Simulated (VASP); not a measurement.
# GdSn2Pd2 (I4/mmm) in VASP: single point with PBE+U

Aim: the single point of GdSn2Pd2 with PBE+U.

Program: VASP 6.6.1. These are calculated values, not measurements. Logs are shortened: lines on timing, memory, paths and dates and some standing lists are left out, and cuts for length are marked.

**1. The structure**

Symmetry: I4/mmm, No. 139, tetragonal system. Conventional cell: a = 4.558 Å, b = 4.558 Å, c = 10.904 Å, α = 90.00°, β = 90.00°, γ = 90.00°. Around Gd (site symmetry 4/mmm) lie 8 Sn at 3.51 Å and 8 Pd at 3.55 Å. Around Sn (site symmetry 4mm) lie 4 Pd at 2.64 Å and 1 Sn at 2.78 Å. Pd (site symmetry -4m2) has 4 Sn at 2.64 Å as nearest neighbours.

The cell comes from a database or a generator and needn't be the stable form of this composition.

**2. Single point, PBE+U, collinear spin, typed start**

INCAR

```
SYSTEM = GdSn2Pd2
ALGO = Normal ; EDIFF = 1E-7
ENCUT = 520 ; GGA = PE
ISIF = 2 ; ISMEAR = -1
ISPIN = 2 ; KPAR = 4
LASPH = .True. ; LCHARG = .True.
LDAU = .True. ; LDAUJ = 0 0 0
LDAUL = 3 -1 -1 ; LDAUPRINT = 1
LDAUTYPE = 2 ; LDAUU = 6 0 0
LMAXMIX = 6 ; LORBIT = 11
LREAL = .False. ; LVHAR = .True.
LWAVE = .False. ; MAGMOM = 7 0 0 0 0
NBANDS = 45 ; NELM = 150
PREC = Accurate ; SIGMA = 0.1
```

KPOINTS

```
k-points
0
Gamma
  10 10 10
  0 0 0
```

POSCAR

```
GdSn2Pd2
1.0
   -2.2787692298      2.2787692298      5.4517647086
    2.2787692298     -2.2787692298      5.4517647086
    2.2787692298      2.2787692298     -5.4517647086
Gd Sn Pd
1 2 2
Direct
    0.0000000000      0.0000000000      0.0000000000
    0.6275703251      0.6275703251      0.0000000000
    0.3724296749      0.3724296749      0.0000000000
    0.2500000000      0.7500000000      0.5000000000
    0.7500000000      0.2500000000      0.5000000000
```

Potentials or basis: VASP PAW PBE potentials, release 64 (Gd, Sn_d, Pd).

Run with:

```sh
$ cat potpaw_PBE.64/Gd/POTCAR potpaw_PBE.64/Sn_d/POTCAR potpaw_PBE.64/Pd/POTCAR > POTCAR
$ mpirun -np 4 vasp_std > vasp.out
```

OUTCAR:

```text
SYSTEM = GdSn2Pd2
   EDIFF = 1E-7
   ENCUT = 520
   GGA = PE
   ISIF = 2
   ISMEAR = -1
   ISPIN = 2
   LASPH = .True.
   LORBIT = 11
   LREAL = .False.
   NELM = 150
   PREC = Accurate

 ion  position               nearest neighbor table
   1  0.000  0.000  0.000-   2 3.51   2 3.51   2 3.51   3 3.51   2 3.51   3 3.51   3 3.51   3 3.51

   2  0.628  0.628  0.000-   4 2.64   5 2.64   4 2.64   5 2.64   3 2.78   1 3.51   1 3.51   1 3.51
                             1 3.51
   3  0.372  0.372  0.000-   4 2.64   5 2.64   4 2.64   5 2.64   2 2.78   1 3.51   1 3.51   1 3.51
                             1 3.51
   4  0.250  0.750  0.500-   3 2.64   2 2.64   3 2.64   2 2.64   5 3.22   5 3.22   5 3.22   5 3.22

   5  0.750  0.250  0.500-   3 2.64   2 2.64   3 2.64   2 2.64   4 3.22   4 3.22   4 3.22   4 3.22

  LATTYP: Found a body centered tetragonal cell.
 ALAT       =     4.5575384596
 C/A-ratio  =     2.3924163260

  Lattice vectors:

 A1 = (  -2.2787692298,   2.2787692298,   5.4517647086)
 A2 = (   2.2787692298,  -2.2787692298,   5.4517647086)
 A3 = (   2.2787692298,   2.2787692298,  -5.4517647086)

Analysis of symmetry for initial positions (statically):
=====================================================================
 Subroutine PRICEL returns:
 Original cell was already a primitive cell.

 Routine SETGRP: Setting up the symmetry group for a
 body centered tetragonal supercell.

 Subroutine GETGRP returns: Found 16 space group operations
 (whereof 16 operations were pure point group operations)
 out of a pool of 16 trial point group operations.

The static configuration has the point symmetry D_4h.

Analysis of symmetry for dynamics (positions and initial velocities):
=====================================================================
 Subroutine PRICEL returns:
 Original cell was already a primitive cell.

 Routine SETGRP: Setting up the symmetry group for a
 body centered tetragonal supercell.

 Subroutine GETGRP returns: Found 16 space group operations
 (whereof 16 operations were pure point group operations)
 out of a pool of 16 trial point group operations.

The dynamic configuration has the point symmetry D_4h.

Analysis of structural, dynamic, and magnetic symmetry:
=====================================================================
 Subroutine PRICEL returns:
 Original cell was already a primitive cell.

 Routine SETGRP: Setting up the symmetry group for a
 body centered tetragonal supercell.

 Subroutine GETGRP returns: Found 16 space group operations
 (whereof 16 operations were pure point group operations)
 out of a pool of 16 trial point group operations.

The overall configuration has the point symmetry D_4h.

[... 142 lines left out ...]
 maximum number of plane-waves:      3070
   NGX = 23   NGY = 23   NGZ = 23

atom =   1  type =  1  l = 3

 onsite density matrix

spin component  1

  0.9910 -0.0000  0.0001 -0.0000  0.0000 -0.0000  0.0000
 -0.0000  0.9910  0.0000  0.0000 -0.0000 -0.0000 -0.0000
  0.0001  0.0000  0.9912 -0.0000 -0.0000 -0.0000 -0.0000
 -0.0000  0.0000 -0.0000  0.9913 -0.0000 -0.0000 -0.0000
  0.0000 -0.0000 -0.0000 -0.0000  0.9912 -0.0000 -0.0001
 -0.0000 -0.0000 -0.0000 -0.0000 -0.0000  0.9912  0.0000
  0.0000 -0.0000 -0.0000 -0.0000 -0.0001  0.0000  0.9910

spin component  2

  0.0018 -0.0000 -0.0004  0.0000  0.0000  0.0000  0.0000
 -0.0000  0.0018  0.0000 -0.0000  0.0000  0.0000 -0.0000
 -0.0004  0.0000  0.0021 -0.0000 -0.0000 -0.0000  0.0000
  0.0000 -0.0000 -0.0000  0.0017  0.0000  0.0000 -0.0000
  0.0000  0.0000 -0.0000  0.0000  0.0021  0.0000  0.0004
  0.0000  0.0000 -0.0000  0.0000  0.0000  0.0025 -0.0000
  0.0000 -0.0000  0.0000 -0.0000  0.0004 -0.0000  0.0018

 occupancies and eigenvectors

  o =  0.0015  v =  0.0000  0.0000  0.0000  0.0000  0.0000  0.0000  0.0000 -0.8217  0.0000 -0.5699  0.0000  0.0000  0.0000  0.0000      0.0000  0.0000  0.0000  0.0000  0.0000  0.0000  0.0000  0.0000  0.0000  0.0000  0.0000  0.0000  0.0000  0.0000
  o =  0.0015  v =  0.0000  0.0000  0.0000  0.0000  0.0000  0.0000  0.0000  0.0000  0.0000  0.0000  0.0000 -0.5699  0.0000  0.8217      0.0000  0.0000  0.0000  0.0000  0.0000  0.0000  0.0000  0.0000  0.0000  0.0000  0.0000  0.0000  0.0000  0.0000
  o =  0.0017  v =  0.0000  0.0000  0.0000  0.0000  0.0000  0.0000  0.0000  0.0000  0.0000  0.0000  1.0000 -0.0000 -0.0000 -0.0000      0.0000  0.0000  0.0000  0.0000  0.0000  0.0000  0.0000  0.0000  0.0000  0.0000  0.0000  0.0000  0.0000  0.0000
  o =  0.0018  v =  0.0000  0.0000  0.0000  0.0000  0.0000  0.0000  0.0000  0.0000 -1.0000  0.0000  0.0000 -0.0000 -0.0000  0.0000      0.0000  0.0000  0.0000  0.0000  0.0000  0.0000  0.0000  0.0000  0.0000  0.0000  0.0000  0.0000  0.0000  0.0000
  o =  0.0024  v =  0.0000  0.0000  0.0000  0.0000  0.0000  0.0000  0.0000  0.5699  0.0000 -0.8217  0.0000  0.0000  0.0000  0.0000      0.0000  0.0000  0.0000  0.0000  0.0000  0.0000  0.0000  0.0000  0.0000  0.0000  0.0000  0.0000  0.0000  0.0000
  o =  0.0024  v =  0.0000  0.0000  0.0000  0.0000  0.0000  0.0000  0.0000  0.0000  0.0000  0.0000 -0.0000 -0.8217 -0.0000 -0.5699      0.0000  0.0000  0.0000  0.0000  0.0000  0.0000  0.0000  0.0000  0.0000  0.0000  0.0000  0.0000  0.0000  0.0000
  o =  0.0025  v =  0.0000  0.0000  0.0000  0.0000  0.0000  0.0000  0.0000  0.0000  0.0000  0.0000 -0.0000  0.0000 -1.0000  0.0000      0.0000  0.0000  0.0000  0.0000  0.0000  0.0000  0.0000  0.0000  0.0000  0.0000  0.0000  0.0000  0.0000  0.0000
  o =  0.9910  v =  0.0000  0.0000 -0.0000  0.0000 -0.2889 -0.0000 -0.9573  0.0000  0.0000  0.0000  0.0000  0.0000  0.0000  0.0000      0.0000  0.0000  0.0000  0.0000  0.0000  0.0000  0.0000  0.0000  0.0000  0.0000  0.0000  0.0000  0.0000  0.0000
  o =  0.9910  v =  0.9573 -0.0000 -0.2889  0.0000  0.0000 -0.0000  0.0000  0.0000  0.0000  0.0000  0.0000  0.0000  0.0000  0.0000      0.0000  0.0000  0.0000  0.0000  0.0000  0.0000  0.0000  0.0000  0.0000  0.0000  0.0000  0.0000  0.0000  0.0000
  o =  0.9910  v =  0.0000  1.0000  0.0000  0.0000  0.0000 -0.0000  0.0000  0.0000  0.0000  0.0000  0.0000  0.0000  0.0000  0.0000      0.0000  0.0000  0.0000  0.0000  0.0000  0.0000  0.0000  0.0000  0.0000  0.0000  0.0000  0.0000  0.0000  0.0000
  o =  0.9912  v =  0.2889 -0.0000  0.9573  0.0000 -0.0000  0.0000  0.0000  0.0000  0.0000  0.0000  0.0000  0.0000  0.0000  0.0000      0.0000  0.0000  0.0000  0.0000  0.0000  0.0000  0.0000  0.0000  0.0000  0.0000  0.0000  0.0000  0.0000  0.0000
  o =  0.9912  v =  0.0000 -0.0000  0.0000  0.0000  0.9573  0.0000 -0.2889  0.0000  0.0000  0.0000  0.0000  0.0000  0.0000  0.0000      0.0000  0.0000  0.0000  0.0000  0.0000  0.0000  0.0000  0.0000  0.0000  0.0000  0.0000  0.0000  0.0000  0.0000
  o =  0.9912  v =  0.0000 -0.0000  0.0000  0.0000  0.0000 -1.0000 -0.0000  0.0000  0.0000  0.0000  0.0000  0.0000  0.0000  0.0000      0.0000  0.0000  0.0000  0.0000  0.0000  0.0000  0.0000  0.0000  0.0000  0.0000  0.0000  0.0000  0.0000  0.0000
  o =  0.9913  v = -0.0000 -0.0000 -0.0000  1.0000 -0.0000  0.0000  0.0000  0.0000  0.0000  0.0000  0.0000  0.0000  0.0000  0.0000      0.0000  0.0000  0.0000  0.0000  0.0000  0.0000  0.0000  0.0000  0.0000  0.0000  0.0000  0.0000  0.0000  0.0000

 number of electron      65.9999996 magnetization       7.2721797

 Free energy of the ion-electron system (eV)
  ---------------------------------------------------
  ext. energy  EPLUGINS =         0.00000000
  ---------------------------------------------------
  free energy    TOTEN  =       -32.84642520 eV

  energy without entropy =      -32.76055206  energy(sigma->0) =      -32.80348863

 E-fermi :   7.4158     XC(G=0): -11.0819

 val. band max:        7.4083330163   @ k =  -0.2000   0.3000   0.2000
 cond. band min:       7.4237060511   @ k =   0.3000   0.2000   0.1000
 fundamental gap:      0.0153730348
 Fermi energy:         7.4158407435

 spin component 1

 k-point     1 :       0.0000    0.0000    0.0000
  band No.  band energies     occupation
      1     -38.7513      1.00000
      2     -16.0023      1.00000
      3     -16.0023      1.00000
      4     -15.9953      1.00000
      5     -13.9449      1.00000
      6     -13.8029      1.00000
[... 2297 lines left out ...]
     44      12.4229      0.00000
     45      13.1698      0.00000

 [... further k-points ...]

------------------------ aborting loop because EDIFF is reached ----------------------------------------

  FORCE on cell =-STRESS in cart. coord.  units (eV):
  Direction    XX          YY          ZZ          XY          YZ          ZX
  --------------------------------------------------------------------------------------
  -------------------------------------------------------------------------------------
  Total        0.0847075      0.0847075      0.0241118      0.0000000     -0.0000000      0.0000000
  in kB        1.1984908      1.1984908      0.3411479      0.0000000     -0.0000000      0.0000000
  external PRESSURE =       0.9127099 kB  Pullay stress =       0.0000000 kB

 VOLUME and BASIS-vectors are now :
 -----------------------------------------------------------------------------
  energy-cutoff  :      520.00
  volume of cell :      113.24
      direct lattice vectors                 reciprocal lattice vectors
    -2.278769230  2.278769230  5.451764709     0.000000000  0.219416689  0.091713422
     2.278769230 -2.278769230  5.451764709     0.219416689  0.000000000  0.091713422
     2.278769230  2.278769230 -5.451764709     0.219416689  0.219416689  0.000000000

 POSITION                                       TOTAL-FORCE (eV/Angst)
 -----------------------------------------------------------------------------------
      0.00000      0.00000      0.00000        -0.000000     -0.000000     -0.000000
      0.00000      0.00000      6.84273         0.000000      0.000000     -0.009911
      0.00000      0.00000      4.06080        -0.000000     -0.000000      0.009911
      2.27877      0.00000      2.72588        -0.000000     -0.000000      0.000000
      0.00000      2.27877      2.72588        -0.000000     -0.000000      0.000000
 -----------------------------------------------------------------------------------
    total drift:                                0.000000     -0.000000     -0.000000

  FREE ENERGIE OF THE ION-ELECTRON SYSTEM (eV)
  ---------------------------------------------------
  free  energy   TOTEN  =       -32.8464251958 eV

  energy  without entropy=      -32.7605520605  energy(sigma->0) =      -32.80348863

 total charge

# of ion       s       p       d       f       tot
--------------------------------------------------
    1        2.017   5.600   0.488   6.946  15.052
    2        1.126   1.264  10.036   0.000  12.426
    3        1.126   1.264  10.036   0.000  12.426
    4        0.462   0.461   8.604   0.000   9.527
    5        0.462   0.461   8.604   0.000   9.527
--------------------------------------------------
tot          5.194   9.049  37.768   6.946  58.957

 magnetization (x)

# of ion       s       p       d       f       tot
--------------------------------------------------
    1       -0.007  -0.090   0.118   6.919   6.942
    2       -0.006  -0.008   0.002   0.000  -0.012
    3       -0.006  -0.008   0.002   0.000  -0.012
    4       -0.005  -0.000   0.005   0.000  -0.001
    5       -0.005  -0.000   0.005   0.000  -0.001
--------------------------------------------------
tot         -0.028  -0.105   0.132   6.919   6.917
```

It took 11 min on 4 MPI ranks of Intel Xeon Platinum 8259CL at 2.50GHz (Skylake/Cascade Lake), shared host; peak memory 1 GiB.

Results:

```
Free energy                                           : -32.8464 eV
Pressure                                              : 0.1 GPa
Largest force                                         : 0.010 eV/Å
Band gap on the k mesh                                : none (metal or under the smearing width)
Net moment                                            : 7.27 μB per cell
Site moments                                          : Gd +6.94; Sn -0.01; Pd -0.00 μB
Valence electrons inside the program's atomic spheres : Gd 15.05; Sn 12.43; Pd 9.53
```

Forces on the atoms (eV/Å):
```
Gd   0.000  0.000  0.000
Sn   0.000  0.000 -0.010
Sn   0.000  0.000  0.010
Pd   0.000  0.000  0.000
Pd   0.000  0.000  0.000
```

Levels at points of the mesh, in eV from the Fermi level:
Spin up:
```tsv
k point	band 33	band 34	band 35	band 36	band 37	band 38	band 39	band 40	band 41	band 42
(0.00, 0.00, 0.00)	-1.85	-1.51	-1.06	-1.06	-0.38	1.72	1.80	1.80	2.36	3.04
(0.50, 0.00, 0.00)	-2.82	-2.26	-1.68	-0.37	1.02	1.67	1.80	2.34	2.51	2.61
(0.50, 0.50, 0.00)	-2.38	-2.36	-1.62	-1.18	-1.03	-0.86	2.32	2.81	2.81	2.89
(0.50, 0.50, 0.50)	-1.51	-0.94	-0.94	0.26	0.52	1.63	2.01	2.01	2.34	3.04
```
Spin down:
```csv
k point,band 27,band 28,band 29,band 30,band 31,band 32
"(0.00, 0.00, 0.00)",-1.50,-0.86,-0.86,0.16,1.59,1.59
"(0.50, 0.00, 0.00)",-2.28,-1.55,-0.07,1.48,1.52,2.10
"(0.50, 0.50, 0.00)",-2.37,-1.46,-0.99,-0.90,-0.81,2.27
"(0.50, 0.50, 0.50)",-0.90,-0.90,0.70,0.91,2.30,2.36
```

Eigenvalues of the final occupation matrices:
```tsv
site	spin	trace	eigenvalues
site 1 f	1	6.94	0.99 0.99 0.99 0.99 0.99 0.99 0.99
site 1 f	2	0.01	0.00 0.00 0.00 0.00 0.00 0.00 0.00
```

Caveat: spin-orbit coupling is left out, which moves the levels of the heavy elements.
